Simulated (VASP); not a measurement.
Level of theory: modified Becke-Johnson potential (mBJ) with spin-orbit coupling, VASP's PBE PAW potentials (set 64) (plane waves; VASP).

The input files of a VASP run:

POSCAR:
```
Ga4AsSb3
1
    6.0940200228     0.0000000000     0.0000000000
    0.0000000000     6.0940200228     0.0000000000
    0.0000000000     0.0000000000     6.0940200228
Ga Sb As
4 3 1
Direct
  0.0087687668   0.9912312332   0.9912312332
  0.4912312332   0.5087687668   0.9912312332
  0.4912312332   0.9912312332   0.5087687668
  0.0087687668   0.5087687668   0.5087687668
  0.2500000000   0.2500000000   0.2500000000
  0.7500000000   0.7500000000   0.2500000000
  0.7500000000   0.2500000000   0.7500000000
  0.2500000000   0.7500000000   0.7500000000
```

INCAR:
```
SYSTEM = Ga4AsSb3
PREC = Accurate; ENCUT = 400; LREAL = F
LASPH = T
EDIFF = 1E-6; NELM = 200; ALGO = Normal
LMAXMIX = 4; LMIXTAU = T
ISMEAR = 0; SIGMA = 0.05
METAGGA = MBJ; GGA_COMPAT = F
MAGMOM = 0 0 0 0 0 0 0 0 0 0 0 0 0 0 0 0 0 0 0 0 0 0 0 0
LSORBIT = T
ISIF = 0
LWAVE = F; LCHARG = F
```

File KPOINTS:
```
Automatic mesh
0
Gamma
4 4 4
0 0 0
```

POTCAR, in this order: Ga_d Sb As (PBE.64 set). Program: vasp_ncl. Read from the step before: WAVECAR.

Output

File OUTCAR:
```
 ion  position               nearest neighbor table
   1  0.009  0.991  0.991-   8 2.55   6 2.67   5 2.67   7 2.67
   2  0.491  0.509  0.991-   8 2.55   6 2.67   5 2.67   7 2.67
   3  0.491  0.991  0.509-   8 2.55   6 2.67   5 2.67   7 2.67
   4  0.009  0.509  0.509-   8 2.55   6 2.67   5 2.67   7 2.67
   5  0.250  0.250  0.250-   1 2.67   2 2.67   3 2.67   4 2.67
   6  0.750  0.750  0.250-   1 2.67   2 2.67   3 2.67   4 2.67
   7  0.750  0.250  0.750-   1 2.67   2 2.67   3 2.67   4 2.67
   8  0.250  0.750  0.750-   1 2.55   2 2.55   3 2.55   4 2.55
  LATTYP: Found a simple cubic cell.
 ALAT       =     6.0940200228
 Subroutine PRICEL returns:
 Original cell was already a primitive cell.
 Subroutine GETGRP returns: Found 24 space group operations
The static configuration has the point symmetry C_3v.
 The point group associated with its full space group is T_d .
The dynamic configuration has the point symmetry C_3v.
The overall configuration has the point symmetry C_3v.
 Subroutine INISYM returns: Found 24 space group operations
 Subroutine IBZKPT returns following result:
 Found     11 irreducible k-points:

 Following reciprocal coordinates:
            Coordinates               Weight
  0.000000  0.000000  0.000000      1.000000
...
```

### OSZICAR
```
       N       E                     dE             d eps       ncg     rms          rms(c)
DAV:   1     0.145574506435E+04    0.14557E+04   -0.79145E+00  2458   0.261E+01    0.275E+00
DAV:   2     0.145587992562E+04    0.13486E+00   -0.39549E+00  1956   0.113E+01    0.291E+00
DAV:   3     0.145643619808E+04    0.55627E+00   -0.22410E-01  2292   0.306E+00    0.241E+00
DAV:   4     0.145770327770E+04    0.12671E+01   -0.36147E-01  1910   0.285E+00    0.120E+00
DAV:   5     0.145837140325E+04    0.66813E+00   -0.16255E-01  2040   0.156E+00    0.306E-01
DAV:   6     0.145860434230E+04    0.23294E+00   -0.24167E-02  2058   0.606E-01    0.123E-01
DAV:   7     0.145867932153E+04    0.74979E-01   -0.16266E-02  2022   0.433E-01    0.760E-02
DAV:   8     0.145867738995E+04   -0.19316E-02   -0.63550E-03  1964   0.326E-01    0.540E-02
DAV:   9     0.145868419434E+04    0.68044E-02   -0.19344E-03  2072   0.224E-01    0.526E-02
DAV:  10     0.145869452794E+04    0.10334E-01   -0.11201E-04  2638   0.546E-02    0.422E-02
DAV:  11     0.145870564548E+04    0.11118E-01   -0.22755E-04  2012   0.586E-02    0.181E-02
DAV:  12     0.145871329036E+04    0.76449E-02   -0.77064E-05  1986   0.334E-02    0.653E-03
DAV:  13     0.145871572059E+04    0.24302E-02   -0.10847E-05  1582   0.170E-02    0.160E-03
DAV:  14     0.145871674016E+04    0.10196E-02   -0.39427E-06  1616   0.109E-02    0.180E-03
DAV:  15     0.145871950374E+04    0.27636E-02   -0.10278E-06  1420   0.595E-03    0.179E-03
DAV:  16     0.145872051132E+04    0.10076E-02   -0.67897E-07  1294   0.407E-03    0.973E-04
DAV:  17     0.145872031816E+04   -0.19316E-03   -0.15480E-07  1120   0.267E-03    0.449E-04
DAV:  18     0.145872005566E+04   -0.26250E-03   -0.42955E-08  1096   0.168E-03    0.113E-04
DAV:  19     0.145872001970E+04   -0.35954E-04   -0.18783E-08  1108   0.111E-03    0.106E-04
DAV:  20     0.145872001483E+04   -0.48779E-05   -0.63393E-09  1102   0.706E-04    0.505E-05
DAV:  21     0.145871999444E+04   -0.20392E-04   -0.26558E-09  1102   0.411E-04    0.515E-05
DAV:  22     0.145872000185E+04    0.74103E-05   -0.14101E-09  1096   0.319E-04    0.535E-05
DAV:  23     0.145871996408E+04   -0.37764E-04   -0.80794E-10  1078   0.223E-04    0.104E-05
DAV:  24     0.145871994805E+04   -0.16032E-04   -0.58158E-10  1072   0.174E-04    0.697E-06
DAV:  25     0.145871996169E+04    0.13642E-04   -0.25768E-10  1060   0.126E-04    0.157E-05
DAV:  26     0.145871995748E+04   -0.42077E-05   -0.15705E-10  1072   0.898E-05    0.143E-05
DAV:  27     0.145871995567E+04   -0.18095E-05   -0.10073E-10  1072   0.751E-05    0.715E-06
DAV:  28     0.145871994977E+04   -0.58994E-05   -0.73369E-11  1072   0.553E-05    0.321E-06
DAV:  29     0.145871995210E+04    0.23220E-05   -0.47718E-11  1066   0.444E-05    0.538E-06
DAV:  30     0.145871995197E+04   -0.12811E-06   -0.26819E-11  1072   0.320E-05
   1 F= 0.14587200E+04 E0= 0.14587200E+04  d E =-.264295E-06  mag=     0.0000     0.0000     0.0000
```

File OUTCAR:
```
------------------------ aborting loop because EDIFF is reached ----------------------------------------
  volume of cell :      226.31
      direct lattice vectors                 reciprocal lattice vectors
     6.094020023  0.000000000  0.000000000     0.164095293  0.000000000  0.000000000
     0.000000000  6.094020023  0.000000000     0.000000000  0.164095293  0.000000000
     0.000000000  0.000000000  6.094020023     0.000000000  0.000000000  0.164095293
 POSITION                                       TOTAL-FORCE (eV/Angst)
 -----------------------------------------------------------------------------------
      0.05344      6.04058      6.04058        -0.501000      0.501000      0.501000
      2.99357      3.10045      6.04058         0.501000     -0.501000      0.501000
      2.99357      6.04058      3.10045         0.501000      0.501000     -0.501000
      0.05344      3.10045      3.10045        -0.501000     -0.501000     -0.501000
      1.52351      1.52351      1.52351         0.000000      0.000000      0.000000
      4.57052      4.57052      1.52351         0.000000     -0.000000      0.000000
      4.57052      1.52351      4.57052         0.000000      0.000000      0.000000
      1.52351      4.57052      4.57052         0.000000      0.000000      0.000000
 -----------------------------------------------------------------------------------
    total drift:                                0.000000      0.000000      0.000000
  FREE ENERGIE OF THE ION-ELECTRON SYSTEM (eV)
  ---------------------------------------------------
  free  energy   TOTEN  =      1458.7199519688 eV

  energy  without entropy=     1458.7199522331  energy(sigma->0) =     1458.71995210

     CMBJ =    1.0000

     CMBJA=   -0.0120

     CMBJB=    1.0230

     CMBJE=    0.5000

    CMBJ =    1.2116

 Ion:    1  E_soc:     -0.0113571

 Ion:    2  E_soc:     -0.0113571

 Ion:    3  E_soc:     -0.0113571

 Ion:    4  E_soc:     -0.0113571

 Ion:    5  E_soc:     -0.1190244

 Ion:    6  E_soc:     -0.1190244

 Ion:    7  E_soc:     -0.1190244

 Ion:    8  E_soc:     -0.0226433
```
(Selected blocks of OUTCAR.)

### OUTCAR
```
 val. band max:        4.4315232925   @ k =   0.0000   0.0000   0.0000

 cond. band min:       4.7224305851   @ k =   0.5000   0.5000   0.5000


 Fermi energy:         4.5797568297

 k-point     1 :       0.0000    0.0000    0.0000
  band No.  band energies     occupation
      1     -11.2760      1.00000
      2     -11.2760      1.00000
      3     -11.2713      1.00000
      4     -11.2713      1.00000
      5     -11.2713      1.00000
      6     -11.2713      1.00000
      7     -11.2592      1.00000
      8     -11.2592      1.00000
      9     -11.2592      1.00000
     10     -11.2592      1.00000
     11     -11.2500      1.00000
     12     -11.2500      1.00000
     13     -11.2500      1.00000
     14     -11.2500      1.00000
     15     -11.2433      1.00000
     16     -11.2433      1.00000
     17     -10.8355      1.00000
     18     -10.8355      1.00000
     19     -10.8277      1.00000
     20     -10.8277      1.00000
     21     -10.8277      1.00000
     22     -10.8277      1.00000
     23     -10.8264      1.00000
     24     -10.8264      1.00000
     25     -10.7783      1.00000
     26     -10.7783      1.00000
     27     -10.7766      1.00000
     28     -10.7766      1.00000
     29     -10.7766      1.00000
     30     -10.7766      1.00000
     31     -10.7765      1.00000
     32     -10.7765      1.00000
     33     -10.7750      1.00000
     34     -10.7750      1.00000
     35     -10.7750      1.00000
     36     -10.7750      1.00000
     37     -10.7709      1.00000
     38     -10.7709      1.00000
     39     -10.7709      1.00000
     40     -10.7709      1.00000
     41      -7.2139      1.00000
     42      -7.2139      1.00000
     43      -5.4795      1.00000
     44      -5.4795      1.00000
     45      -4.4040      1.00000
     46      -4.4040      1.00000
     47      -4.4040      1.00000
     48      -4.4040      1.00000
     49      -2.0767      1.00000
     50      -2.0767      1.00000
     51      -2.0766      1.00000
...
```

mBJ is a potential without an energy functional, so only the levels count.

The cell's shape comes from a PBE relaxation.
